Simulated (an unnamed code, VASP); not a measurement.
# GaP in two plane-wave programs, part 2 of 2

Wanted: the spread between two codes on one cell, functional and k mesh. The cell is taken from a series of runs on this material, whose earlier steps may have relaxed, scaled, displaced or heated it; both programs get it as it stands.

VASP 6.6.1 and the unnamed code.

So far: Starting point; VASP: zone-centre phonons, LDA, pair 1.

## (3) the unnamed code: zone-centre phonons, LDA, pair 1

Level of this step: the unnamed code beside VASP: Kohn-Sham DFT, plane waves, LDA (unnamed code).

The unnamed code runs on its PAW soft_1 files.

The same cell, functional (in two slightly different forms) and mesh now go to the unnamed code, which takes its cutoff from its data sets.

input.yaml reads:

```yaml
crystal:
  lattice:
    - [3.8265854245, 0.0, 0.0]
    - [-1.9132927123, 3.2476417836, 0.0]
    - [0.0, 0.0, 24.6]
  atoms:
    - { symbol: Ga, position: [0.3321083574, 0.6642167149, 0.4144301254] }
    - { symbol: P, position: [0.6678916426, 0.3357832851, 0.3985780047] }
  periodic: [true, true, false]
kpoints:
  mp_grid: { grid: [9, 9, 1] }
hamiltonian:
  xc: lda
  pseudopotentials: { kind: paw, paw: { folder: soft_1 }, xc_functional: pbe }
scf:
  occupations: { method: fixed }
output:
  eigenvalues: true
phonons:
  method: dfpt
```

On the command line:

```console
> dft run input.yaml --threads 4 --pin off --max-ram 16384MiB --backend cpu --events-out ev --progress --plain --runs-dir out
```

Numbers of over 12 decimals in the logs are rounded to 6 here.

What it wrote:

```text
zone centre: on kpoints.mp_grid the ground state, and the responses unless they are solved on pairs of k-points, stand on 25 of the mesh's 81 k-points, reduced under 2 symmetry operations, with k and −k counted as one. Each operation leaves every solved displacement unchanged or reverses it
Engine: dft, aarch64-unknown-linux-gnu
Pseudopotentials: kind: paw
Pseudopotential: Ga, paw, valence charge 13, recommended cutoff 420 eV (normal), soft_1/Ga.paw
Pseudopotential: P, paw, valence charge 5, recommended cutoff 420 eV (normal), soft_1/P.paw
Functional definition: SPW92
  exchange = slater_x
  correlation = pw_c
Crystal: 2 atoms, lattice volume = 305.714 Å³
Basis set: ecut = 420 eV, 5987 PW (Γ), exchange–correlation on 54×54×360 points (8 copies of the dense FFT grid, shifted against one another)
Bands: 13, of which v1, the nominal top of the filled ones, is band 9 counted from 1 (8 counted from 0)
Symmetry: 2 space group operations
k-points: 25 of 81 (time reversal used)
Non-local potential: Ga, projectors of the file, l = 0: 2, l = 1: 2, l = 2: 3, l = 3: 1
Non-local potential: P, projectors of the file, l = 0: 2, l = 1: 2, l = 2: 1
PAW form: soft (Blöchl's): semilocal exchange-correlation on the pseudo side does not see the compensation charge
PAW frozen core: Ga, regenerated for the run's functional, and the local potential with it (the file was generated under x = pbe(κ = 0.804, μ = 0.219515), c = pbe(β = 0.066725))
PAW frozen core: P, regenerated for the run's functional, and the local potential with it (the file was generated under x = pbe(κ = 0.804, μ = 0.219515), c = pbe(β = 0.066725))
PAW one-centre angular grid: Ga, 590 points (default); XC on 64 Gauss nodes
PAW one-centre angular grid: P, 110 points (default); XC on 64 Gauss nodes
Initial density: superposition of atomic densities (neutral atoms: chi_scale 0, normalization atom)
Initial wavefunctions: pseudopotential atomic-orbital guess
Functional: x = slater, c = lda
SCF iter   1: F=—  HF=-4433.137071 eV  |F-HF|=—  |Δ(HF+E_count)|=         —  Δρ=1.81e-2  dr2=1.66e0  ethr=3.10e-3  ⟨swp⟩=7.9  Hψ=2257  notcnv=0  defer=45
preconditioner: auto → none  [insulator: Δε(μ)=2.326 eV  Ē_g=14.758 eV  n_scr=12 (ndim 8)  ℏωp=9.0 eV  f_vac=0.779  ε∞_Penn≈1.4]
SCF iter   2: F=—  HF=-4432.770660 eV  |F-HF|=—  |Δ(HF+E_count)|=   3.66e-1  Δρ=9.58e-3  dr2=7.34e-1  ethr=3.10e-3  ⟨swp⟩=4.3  Hψ=1011  notcnv=0  defer=48
SCF iter   3: F=—  HF=-4432.668281 eV  |F-HF|=—  |Δ(HF+E_count)|=   1.02e-1  Δρ=5.22e-3  dr2=2.34e-1  ethr=3.10e-3  ⟨swp⟩=4.6  Hψ=1035  notcnv=0  defer=50
SCF iter   4: F=—  HF=-4432.626669 eV  |F-HF|=—  |Δ(HF+E_count)|=   4.16e-2  Δρ=2.55e-3  dr2=2.23e-2  ethr=1.30e-3  ⟨swp⟩=3.1  Hψ=570  notcnv=0  defer=49
SCF iter   5: F=—  HF=-4432.622118 eV  |F-HF|=—  |Δ(HF+E_count)|=   4.55e-3  Δρ=8.84e-4  dr2=1.66e-3  ethr=1.24e-4  ⟨swp⟩=3.4  Hψ=734  notcnv=0  defer=50
SCF iter   6: F=—  HF=-4432.622116 eV  |F-HF|=—  |Δ(HF+E_count)|=   2.30e-6  Δρ=1.99e-4  dr2=4.48e-5  ethr=9.21e-6  ⟨swp⟩=3.8  Hψ=710  notcnv=0  defer=50
SCF iter   7: F=—  HF=-4432.622129 eV  |F-HF|=—  |Δ(HF+E_count)|=   1.31e-5  Δρ=4.22e-5  dr2=1.44e-5  ethr=2.49e-7  ⟨swp⟩=3.2  Hψ=632  notcnv=0  defer=50
SCF iter   8: F=—  HF=-4432.622126 eV  |F-HF|=—  |Δ(HF+E_count)|=   3.03e-6  Δρ=1.09e-5  dr2=9.82e-7  ethr=7.99e-8  ⟨swp⟩=2.0  Hψ=401  notcnv=0  defer=50
SCF iter   9: F=—  HF=-4432.622131 eV  |F-HF|=—  |Δ(HF+E_count)|=   4.91e-6  Δρ=2.00e-6  dr2=1.33e-8  ethr=5.46e-9  ⟨swp⟩=3.6  Hψ=670  notcnv=0  defer=49
SCF iter  10: F=—  HF=-4432.622131 eV  |F-HF|=—  |Δ(HF+E_count)|=   9.34e-9  Δρ=3.01e-7  dr2=2.49e-10  ethr=7.37e-11  ⟨swp⟩=3.0  Hψ=757  notcnv=0  defer=49
SCF iter  11: F=-4432.622131 eV  HF=-4432.622131 eV  |F-HF|=6.37e-12  |Δ(HF+E_count)|=  7.82e-11  Δρ=3.84e-8  dr2=3.35e-12  ethr=1.00e-12  ⟨swp⟩=22.2  Hψ=3577  notcnv=0
SCF 1 converged in 11 iterations: F = -4432.622131 eV  dr2 = 3.35e-12
  greatest PAW one-centre occupation: 0.995 electrons in one spin orbital (limit 2), on the Ga atom at site 0 (counted from 0), in its partial waves of l = 2
DFPT response loops at Γ: preconditioner auto → none (the input reference at scf.mixing.eps_inf says where Resta's filter doesn't serve); β = 0.50; Broyden in place of MSR1
SCF converged after 11 iterations
Free energy (F): -4432.622131 eV
Harris-Foulkes:  -4432.622131 eV  (|F-HF|=6.37e-12)
Internal energy: -4432.622131 eV  (E = F + TS)
E sigma→0 (E₀):  -4432.622131 eV
Fermi energy:    -5.542832 eV
--- Per-component energies (eV) ---
  E_band       = -281.252060
  E_kinetic    = 180.842806
  E_local      = -14664.537521  (includes V_loc(G=0)·N_el)
  E_nonlocal   = -58.174621
  E_hartree    = 7396.666598
  E_xc         = -134.854062
  E_vxc        = -117.080125  (∫ρ·V_xc dr)
  E_paw        = -2443.335730  (= ΣΔE_a)
  E_vpaw       = -415.635552  (= ΣTr[D̂ρ^β])
  E_aug_tail   = -0.000214  (compensation charges beyond the density's cutoff)
  E_ewald      = 5288.924782
  E_core_change = 1.845833  (= ΣΔE_core)
  E_smearing   = -0.000000  (= −TS)
  E_closure    = -0.000000  (closes the sum)
  Σ components = -4432.622131   (vs F -4432.622131, Δ=0.00e0)
--- Band table (eV; the first three rows and the last of 25) ---
  k-point 0: bands = [... 5 lower, -16.8687, -8.0592, -5.9894, -5.7994, -3.4086, -1.7345 (-1.7345°), -0.6472, -0.5263]
  k-point 1: bands = [... 5 lower, -16.7297, -7.9638, -6.9029, -6.2657, -2.7020, -1.5922 (-1.5922°), -0.5076, -0.0915]
  k-point 2: bands = [... 5 lower, -16.3190, -8.8980, -7.3627, -6.8283, -2.6439, -1.5723 (-1.5723°), 0.0979, 0.4249]
  k-point 24: bands = [... 5 lower, -15.3942, -10.9682, -8.4105, -6.4162, -2.5928, -0.1728 (-0.1728°), 0.2909, 0.9788]
  ° read free of the cell's end (the report's vacuum.weakly_bound_levels)
--- Phonons (Γ-DFPT): 6 representative perturbations + reference, on 25 of 81 k-points (Σ response iterations 24) ---
  k mesh reduced under 2 symmetry operations, with k and −k counted as one. Each operation leaves every solved displacement unchanged or reverses it
  ASR residual: 9.103e-5 → 0.000e0 eV/Å²; symmetrization residual: 3.461e-6 eV/Å²
  ASR residual per site (eV/Å²): 9.10e-5 1.82e-5
  Γ frequencies (cm⁻¹): 0.00 0.00 0.00 135.99 445.93 448.14
  non-analytic LO–TO correction: not included (Born effective charges unavailable; polar crystals: no LO–TO splitting at Γ)
```

Run time: 16 s. Hardware: 4 threads of Arm Neoverse V2, shared host; peak memory 0.73 GiB.

## (4) Side by side

Known differences besides the potentials themselves: fixed occupations in the unnamed code, narrow Gaussian smearing in VASP; the unnamed code cuts the interaction across the vacuum, VASP repeats the sheet without a dipole correction; the cutoff is 420 eV in the unnamed code and 500 eV in VASP; VASP's log shows a relativistic correction to its local exchange, the unnamed code's none. Total energies have different zeros and are not compared.

The two programs side by side:

| quantity | unnamed code | VASP | difference |
| --- | --- | --- | --- |
| optical mode 1 (cm⁻¹) | 136.0 | 135.9 | +0.06 % |
| optical mode 2 (cm⁻¹) | 445.9 | 445.0 | +0.21 % |
| optical mode 3 (cm⁻¹) | 448.1 | 447.1 | +0.23 % |

Modes are paired by rising frequency, not by their patterns, so a pair may set unlike modes beside each other; they are those without the splitting of longitudinal modes. Where the cell holds vacuum, a pressure given here is an average over it and none of the material.

## (5) the unnamed code: zone-centre phonons, LDA, pair 2

Second derivatives magnify differences that forces hide, and they need a tight electronic threshold.

The cell is taken from a series of runs on this material, whose earlier steps may have relaxed, scaled, displaced or heated it; both programs get it as it stands.

input.yaml, the sections that differ from step 3:

```yaml
crystal:
  lattice:
    - [3.7883195703, 0.0, 0.0]
    - [-1.8941597851, 3.3139201874, 0.0]
    - [0.0, 0.0, 24.6]
  atoms:
    - { symbol: Ga, position: [0.3339134564, 0.6678269128, 0.4139342386] }
    - { symbol: P, position: [0.6660865436, 0.3321730872, 0.3990738915] }
  periodic: [true, true, false]
# kpoints, hamiltonian, scf, output, phonons: as in step 3
```

What it wrote:

```text
[...]
Crystal: 2 atoms, lattice volume = 308.833 Å³
Basis set: ecut = 420 eV, 6063 PW (Γ), exchange–correlation on 54×54×360 points (8 copies of the dense FFT grid, shifted against one another)
Bands: 13, of which v1, the nominal top of the filled ones, is band 9 counted from 1 (8 counted from 0)
Symmetry: 2 space group operations
k-points: 25 of 81 (time reversal used)
[...]
k-point 2: bands = [... 5 lower, -16.3280, -9.0698, -7.3606, -6.7081, -2.5124, -1.5478 (-1.5478°), -0.0286, 0.3898]
  k-point 24: bands = [... 5 lower, -15.3537, -10.9964, -8.4735, -6.3687, -2.5814, -0.5197, 0.1012, 0.8230]
  ° read free of the cell's end (the report's vacuum.weakly_bound_levels)
[...]
ASR residual: 7.790e-5 → 0.000e0 eV/Å²; symmetrization residual: 4.544e-6 eV/Å²
  ASR residual per site (eV/Å²): 7.79e-5 2.16e-5
  Γ frequencies (cm⁻¹): 0.00 0.00 0.00 127.36 441.43 442.64
[...]
[key lines of the parts left out:]
SCF converged after 11 iterations
Free energy (F): -4432.630496 eV
Fermi energy:    -5.545446 eV
```

Wall time 20 s (4 threads of Arm Neoverse V2, shared host); peak memory 0.74 GiB.

## (6) VASP: zone-centre phonons, LDA, pair 2

The same cell, functional (in two slightly different forms) and mesh now go to VASP, with its own data sets.

INCAR reads:

```
SYSTEM = GaP
PREC = Accurate
ENCUT = 500
EDIFF = 1E-08
NELM = 120
ISMEAR = 0
SIGMA = 0.01
LREAL = .FALSE.
ALGO = Normal
GGA = PW92
NBANDS = 15
LORBIT = 11
LWAVE = .FALSE.
LCHARG = .FALSE.
ISIF = 2
IBRION = 8
LASPH = .TRUE.
GGA_COMPAT = .FALSE.
EFERMI = MIDGAP
NELMDL = -8
KPAR = 2
```

POSCAR reads:

```
GaP
1.0
    3.7883195703      0.0000000000      0.0000000000
   -1.8941597851      3.3139201874      0.0000000000
    0.0000000000      0.0000000000     24.6000000000
Ga P
1 1
Direct
    0.3339134564      0.6678269128      0.4139342386
    0.6660865436      0.3321730872      0.3990738915
```

KPOINTS reads:

```
Automatic mesh
0
Gamma
9 9 1
0 0 0
```

Potentials, in the order of the species: Ga_d and P (LDA family, release 64).

On the command line:

```console
> mpirun -np 2 vasp_std
```

What it wrote:

```text
[banner, memory and clock lines left out]
running    2 mpi-ranks, on    1 nodes
[...]
[... a notice as in an earlier step ...]

 LDA part: xc-table for (Slater(with rela. corr.)+PW92), standard interpolation
 POSCAR, INCAR and KPOINTS ok, starting setup
[...]
entering main loop
       N       E                     dE             d eps       ncg     rms          rms(c)
DAV:   1     0.779660191549E+02    0.77966E+02   -0.70954E+03   910   0.852E+02
DAV:   2    -0.157201063222E+01   -0.79538E+02   -0.75736E+02   935   0.175E+02
DAV:   3    -0.952777022742E+01   -0.79558E+01   -0.79067E+01   982   0.570E+01
DAV:   4    -0.987123427138E+01   -0.34346E+00   -0.34319E+00  1115   0.131E+01
[...]
DAV:  28    -0.931036359468E+01   -0.52708E-07   -0.76149E-10   718   0.179E-04    0.561E-05
DAV:  29    -0.931036362789E+01   -0.33209E-07   -0.59136E-10   718   0.148E-04    0.389E-05
DAV:  30    -0.931036363351E+01   -0.56170E-08   -0.74287E-11   704   0.998E-05
   1 F= -.93103636E+01 E0= -.93103636E+01  d E =0.000000E+00
[...]
RMM:  10    -0.487878091228E-01    0.37771E-06   -0.21881E-08  1494   0.538E-04    0.759E-05
RMM:  11    -0.487880604178E-01   -0.25130E-06    0.17129E-09  1550   0.227E-04    0.843E-06
RMM:  12    -0.487880583995E-01    0.20184E-08    0.29623E-10  1542   0.112E-04    0.991E-06
 first order change of Fermi-energy  -0.12967E-01
 force on displaced ion       2 direction 2 :  -0.000 -15.308  -0.033
 Linear response progress:
  Degree of freedom:   6/  6
       N       E                     dE             d eps       ncg     rms          rms(c)
RMM:   1    -0.684127793998E-01   -0.68413E-01    0.40049E-02  1621   0.136E+00
RMM:   2    -0.685134393921E-01   -0.10066E-03   -0.40019E-03  1400   0.394E-01    0.535E-02
RMM:   3    -0.685924319785E-01   -0.78993E-04   -0.36940E-04  1522   0.130E-01    0.363E-02
RMM:   4    -0.686204568917E-01   -0.28025E-04   -0.42088E-05  1631   0.454E-02    0.239E-02
[...]
RMM:  14    -0.686210760093E-01   -0.43468E-07   -0.50308E-09  1572   0.126E-04    0.170E-05
RMM:  15    -0.686211083860E-01   -0.32377E-07   -0.84489E-10  1591   0.538E-05    0.692E-06
RMM:  16    -0.686211097910E-01   -0.14050E-08   -0.39736E-10  1594   0.448E-05    0.602E-06
 first order change of Fermi-energy  -0.42343E+00
 force on displaced ion       2 direction 3 :  -0.000  -0.030  -1.280
 Linear response finished
```

Hardware: 2 MPI ranks of Intel Xeon Platinum 8375C at 2.90GHz (Ice Lake), shared host.

From OUTCAR (step 6):

```text
  Total        0.5578384      0.1938444     -0.0071890      0.0000000     -0.0000757     -0.0000000
  in kB        2.8939782      1.0056343     -0.0372952      0.0000000     -0.0003928     -0.0000000
  external PRESSURE =       1.2874391 kB  Pullay stress =       0.0000000 kB

 POSITION                                       TOTAL-FORCE (eV/Angst)
 -----------------------------------------------------------------------------------
      0.00000      2.21313     10.18278        -0.000000     -0.000364      0.004023
      1.89416      1.10080      9.81722         0.000000      0.000364     -0.004023
 -----------------------------------------------------------------------------------
    total drift:                                0.000000     -0.000318     -0.000059

[... 1 part as in an earlier step ...]

[... 1 further part left out ...]
```

## (7) Differences

Both answers:

```csv
quantity,unnamed code,VASP,difference
optical mode 1 (cm⁻¹),127.4,127.7,-0.23 %
optical mode 2 (cm⁻¹),441.4,440.3,+0.25 %
optical mode 3 (cm⁻¹),442.6,441.5,+0.25 %
```

Modes are paired by rising frequency, not by their patterns, so a pair may set unlike modes beside each other; they are those without the splitting of longitudinal modes. Where the cell holds vacuum, a pressure given here is an average over it and none of the material.

## (8) VASP: zone-centre phonons, LDA, pair 3

Second derivatives magnify differences that forces hide, and they need a tight electronic threshold.

INCAR is that of step 6.

POSCAR reads:

```
GaP
1.0
    3.8265854245      0.0000000000      0.0000000000
   -1.9132927123      3.2807809855      0.0000000000
    0.0000000000      0.0000000000     24.6000000000
Ga P
1 1
Direct
    0.3327411630      0.6654823261      0.4139339501
    0.6672588369      0.3345176739      0.3990741800
```

KPOINTS is that of step 6.

On the command line:

```console
> mpirun -np 2 vasp_std
```

What it wrote:

```text
[... set-up lines as in an earlier step ...]
 entering main loop
       N       E                     dE             d eps       ncg     rms          rms(c)
DAV:   1     0.829003608591E+02    0.82900E+02   -0.70909E+03   886   0.862E+02
DAV:   2    -0.991944703989E+00   -0.83892E+02   -0.79191E+02   956   0.180E+02
DAV:   3    -0.948687671976E+01   -0.84949E+01   -0.84451E+01   948   0.593E+01
DAV:   4    -0.987160606091E+01   -0.38473E+00   -0.38433E+00  1135   0.138E+01
[...]
DAV:  28    -0.931037207775E+01   -0.53736E-07   -0.82266E-10   725   0.186E-04    0.557E-05
DAV:  29    -0.931037210894E+01   -0.31185E-07   -0.51947E-10   704   0.145E-04    0.329E-05
DAV:  30    -0.931037211564E+01   -0.67012E-08   -0.81210E-11   697   0.961E-05
   1 F= -.93103721E+01 E0= -.93103721E+01  d E =0.000000E+00
 Linear response reoptimize wavefunctions to high precision
DAV:   1    -0.931037211884E+01   -0.32023E-08    0.35262E-11   739   0.346E-05
DAV:   2    -0.931037211881E+01    0.33651E-10    0.76950E-11   795   0.172E-05
 Linear response DOF=           6
 Linear response progress:
[...]
RMM:  11    -0.486254471507E-01   -0.32183E-06   -0.32845E-09  1552   0.205E-04    0.809E-06
RMM:  12    -0.486254877827E-01   -0.40632E-07   -0.71777E-10  1560   0.982E-05    0.116E-05
RMM:  13    -0.486254883523E-01   -0.56958E-09   -0.28505E-10  1634   0.479E-05    0.210E-06
 first order change of Fermi-energy   0.56847E-02
 force on displaced ion       2 direction 2 :   0.000 -15.394   0.030
 Linear response progress:
  Degree of freedom:   6/  6
       N       E                     dE             d eps       ncg     rms          rms(c)
RMM:   1    -0.683982059934E-01   -0.68398E-01    0.40195E-02  1621   0.136E+00
RMM:   2    -0.685128515259E-01   -0.11465E-03   -0.40140E-03  1402   0.394E-01    0.536E-02
RMM:   3    -0.685929350244E-01   -0.80083E-04   -0.37151E-04  1522   0.130E-01    0.363E-02
RMM:   4    -0.686205841960E-01   -0.27649E-04   -0.42197E-05  1635   0.453E-02    0.239E-02
[...]
RMM:  14    -0.686211299957E-01   -0.56674E-07   -0.57512E-09  1574   0.135E-04    0.193E-05
RMM:  15    -0.686211590807E-01   -0.29085E-07   -0.48372E-10  1609   0.537E-05    0.788E-06
RMM:  16    -0.686211603814E-01   -0.13006E-08    0.36323E-10  1583   0.494E-05    0.123E-05
 first order change of Fermi-energy  -0.42328E+00
 force on displaced ion       2 direction 3 :  -0.000   0.032  -1.280
 Linear response finished
```

From OUTCAR (step 8):

```text
  Total        0.1967141      0.5550219     -0.0071420     -0.0000000      0.0001353     -0.0000000
  in kB        1.0205217      2.8793665     -0.0370514     -0.0000000      0.0007017     -0.0000000
  external PRESSURE =       1.2876123 kB  Pullay stress =       0.0000000 kB

 POSITION                                       TOTAL-FORCE (eV/Angst)
 -----------------------------------------------------------------------------------
     -0.00000      2.18330     10.18278        -0.000000      0.000515      0.004041
      1.91329      1.09748      9.81722         0.000000     -0.000515     -0.004041
 -----------------------------------------------------------------------------------
    total drift:                                0.000000      0.000320     -0.000061

[... 1 part as in an earlier step ...]

[... 1 further part left out ...]
```

## (9) the unnamed code: zone-centre phonons, LDA, pair 3

The same cell, functional (in two slightly different forms) and mesh now go to the unnamed code, which takes its cutoff from its data sets.

The cell is taken from a series of runs on this material, whose earlier steps may have relaxed, scaled, displaced or heated it; both programs get it as it stands.

input.yaml, the sections that differ from step 5:

```yaml
crystal:
  lattice:
    - [3.8265854245, 0.0, 0.0]
    - [-1.9132927123, 3.2807809855, 0.0]
    - [0.0, 0.0, 24.6]
  atoms:
    - { symbol: Ga, position: [0.332741163, 0.6654823261, 0.4139339501] }
    - { symbol: P, position: [0.667258837, 0.3345176739, 0.39907418] }
  periodic: [true, true, false]
# kpoints, hamiltonian, scf, output, phonons: as in step 5
```

On the command line:

```console
> dft run input.yaml --threads 4 --pin off --max-ram 16384MiB --backend cpu --events-out ev --progress --plain --runs-dir out
```

What it wrote:

```text
[...]
Crystal: 2 atoms, lattice volume = 308.833 Å³
Basis set: ecut = 420 eV, 6067 PW (Γ), exchange–correlation on 54×54×360 points (8 copies of the dense FFT grid, shifted against one another)
Bands: 13, of which v1, the nominal top of the filled ones, is band 9 counted from 1 (8 counted from 0)
Symmetry: 2 space group operations
k-points: 25 of 81 (time reversal used)
[...]
k-point 2: bands = [... 5 lower, -16.3144, -8.9872, -7.3480, -6.8263, -2.6577, -1.5399 (-1.5399°), 0.0149, 0.4128]
  k-point 24: bands = [... 5 lower, -15.3848, -10.9990, -8.4482, -6.3917, -2.5841, -0.3724, 0.2059, 0.8693]
  ° read free of the cell's end (the report's vacuum.weakly_bound_levels)
[...]
ASR residual: 9.632e-5 → 0.000e0 eV/Å²; symmetrization residual: 3.998e-6 eV/Å²
  ASR residual per site (eV/Å²): 9.63e-5 4.43e-5
  Γ frequencies (cm⁻¹): 0.00 0.00 0.00 127.36 441.38 442.70
[...]
[key lines of the parts left out:]
SCF converged after 11 iterations
Free energy (F): -4432.630506 eV
Fermi energy:    -5.545448 eV
```

Elapsed: 17 s, on 4 threads of Arm Neoverse V2, shared host; peak memory 0.74 GiB.

## (10) Side by side

Compared:

```
             quantity  unnamed  VASP  difference
optical mode 1 (cm⁻¹)   127.4  127.7     -0.26 %
optical mode 2 (cm⁻¹)   441.4  440.3     +0.24 %
optical mode 3 (cm⁻¹)   442.7  441.6     +0.25 %
```

Modes are paired by rising frequency, not by their patterns, so a pair may set unlike modes beside each other; they are those without the splitting of longitudinal modes. Where the cell holds vacuum, a pressure given here is an average over it and none of the material.

## (11) Summary of results

| Property | Result |
| --- | --- |
| r.m.s. difference of the optical zone-centre modes, each program's sorted by frequency (zone-centre phonons, LDA, pair 1) | 0.80 cm⁻¹ |
| r.m.s. difference of the optical zone-centre modes, each program's sorted by frequency (zone-centre phonons, LDA, pair 2) | 0.91 cm⁻¹ |
| r.m.s. difference of the optical zone-centre modes, each program's sorted by frequency (zone-centre phonons, LDA, pair 3) | 0.92 cm⁻¹ |

What this shows: The r.m.s. difference of the optical zone-centre modes, each program's sorted by frequency is 0.80 cm⁻¹ (zone-centre phonons, LDA, pair 1). 4 further pairs of this series are not shown here. Such differences can come from data sets, numerical settings and the points named under the comparisons, not from the functional's error against experiment.

[Lines on the potential files, build, host, timing and source positions are cut from VASP's logs without a mark.]

[Logs are printed without paths, hosts, clocks, repeated set-up lines and the standing remarks that a program may print on its own settings, such as how far it seeks lower states.]

[Hosts, paths, dates, database ids (printed as entryN), source tags and the programs' standing remarks are cut or masked in the printed files.]

[VASP runs that did not converge can be left out without a line of their own.]
